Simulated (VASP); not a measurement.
Input:

```
CELL_PARAMETERS angstrom
      1.58148     0.91307     6.43867
     -1.58148     0.91307     6.43867
      0.00000    -1.82614     6.43867
ATOMIC_POSITIONS crystal
  Mo 0.99978 0.99978 0.99978
  S  0.41294 0.41294 0.41294
  S  0.25330 0.25330 0.25330
```

All values below come from PBE GGA, VASP's PBE PAW potentials (set 64) (plane waves; VASP). Run with 300 eV cut-off, 10×10×10 Γ-centred mesh, Gaussian smearing of 0.010 eV, potentials Mo_sv S.

This is layered MoS2, and PBE without a dispersion correction barely binds the layers, so their relaxed spacing is poorly determined and tends to come out too wide. At this cut-off the stress also carries a Pulay error, which pulls relaxed volumes low. Energy and stress use the plane-wave basis of the starting cell.

Problem. The ions, cell shape and volume are relaxed. What does this cell relax into?

Solution. 
```
CELL_PARAMETERS angstrom
      1.59136     0.91877     6.62406
     -1.59136     0.91877     6.62406
      0.00000    -1.83754     6.62406
ATOMIC_POSITIONS crystal
  Mo 0.99978 0.99978 0.99978
  S  0.41173 0.41173 0.41173
  S  0.25451 0.25451 0.25451
```
Space group R3m (160), at a tolerance of 0.03 Å.

Problem. How do energy and volume change from the first to the last step?

Solution. The energy (σ→0) changes by -6.7 meV/atom and the volume by +4.2 %, in 23 ionic steps.

The structure comes from a computed database's MoS2 entry; how it stands against other phases isn't given here. This run relaxes it. Symmetry was kept, so distortions that lower it aren't found. The run is one of a series of settings (EDIFFG = -0.01, IBRION = 2, ISIF = 3, NSW = 50 against the base run), some of them coarse on purpose.
